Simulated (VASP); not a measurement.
A convergence study with VASP on Sn (space group no. 141 when undisturbed): a few settings are varied, all else stays as given below, so the limit is that of these other settings. One atom is moved off its site, so that forces are finite.

```
CELL_PARAMETERS angstrom
     -2.92374     2.92374     1.59477
      2.92374    -2.92374     1.59477
      2.92374     2.92374    -1.59477
ATOMIC_POSITIONS crystal
  Sn 0.26568 0.76568 0.50000
  Sn 0.00000 0.00000 0.00000
```

Computed with PBE GGA, VASP's PBE PAW potentials (set 64) (plane waves; VASP). The last row used: 300 eV cut-off, 12×12×12 Γ-centred mesh, Gaussian smearing of 0.10 eV, potentials Sn_d.

```
setting        E (eV/atom)  pressure (GPa)  largest force (eV/Å)  irreducible k-points
-------------  -----------  --------------  --------------------  --------------------
EDIFF = 1E-01      -3.7997            5.29                 0.020                   280
EDIFF = 1E-02      -3.7984            6.72                 0.020                   280
EDIFF = 1E-03      -3.7984            1.15                 0.020                   280
EDIFF = 1E-04      -3.7984            1.43                 0.019                   280
EDIFF = 1E-05      -3.7984            1.41                 0.019                   280
EDIFF = 1E-06      -3.7984            1.64                 0.019                   280
EDIFF = 1E-07      -3.7984            1.65                 0.019                   280
EDIFF = 1E-08      -3.7984            1.67                 0.019                   280
EDIFF = 1E-10      -3.7984            1.67                 0.019                   280
```

To the digits shown, the energy is settled from EDIFF = 1E-02 on, while the pressure still moves, and not steadily, until about 1E-06.

Left out are rungs that failed or repeat a setting and relaxations that didn't move; long series are thinned to 24 rows.

The structure is a typed Sn crystal (space group no. 141). The cell was not relaxed at this level, it is distorted from the ideal structure.
